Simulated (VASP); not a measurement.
Input of a VASP 6.6.1 run:

File INCAR:

```
PREC = Accurate
ENCUT = 600
EDIFF = 1E-6
ISMEAR = 0
SIGMA = 0.1
LREAL = F
LASPH = T
NELM = 60
ALGO = Fast
ISIF = 3
LWAVE = F
LCHARG = F
GGA = PE
IBRION = 2
NSW = 100
EDIFFG = -0.01
```

File KPOINTS:

```
regular mesh
0
Gamma
  8 8 8
```

POSCAR

```
RbSb2P2
1.0
    4.9203128271      0.0000000000      0.0000000000
    0.0000000000      4.9203128271      0.0000000000
    0.0000000000      0.0000000000      5.5033642594
Rb Sb P
1 2 2
Direct
    0.0000000000      0.0000000000      0.5000000000
    0.5000000000      0.0000000000      0.0000000000
    0.0000000000      0.5000000000      0.0000000000
    0.5000000000      0.5000000000      0.3009548355
    0.5000000000      0.5000000000      0.6990451645
```

Potentials or basis: VASP PAW PBE potentials, release 64 (Rb_sv, Sb, P).

Run with:

```console
$ cat potpaw_PBE.64/Rb_sv/POTCAR potpaw_PBE.64/Sb/POTCAR potpaw_PBE.64/P/POTCAR > POTCAR
$ mpirun -np 1 vasp_std > vasp.out
```

(1) Estimate the band gap on the k mesh.

(2) What does it give for the space group after relaxing (to 0.05 Å)?

(3) What does it give for the relaxed volume?

(4) What does it give for the relaxed cell?

Answers

(1) none (metal or under the smearing width).

(2) P4/mmm (No. 123).

(3) 26.86 Å³/atom.

(4) a = 4.903 Å, b = 4.903 Å, c = 5.586 Å, α = 90.00°, β = 90.00°, γ = 90.00°.

Cost: the PBE cell relaxation behind this (5 atoms in its input) took 17 min (wall time) on one MPI rank of Intel Xeon Platinum 8488C (Sapphire Rapids). The host was shared, so the time is rough.
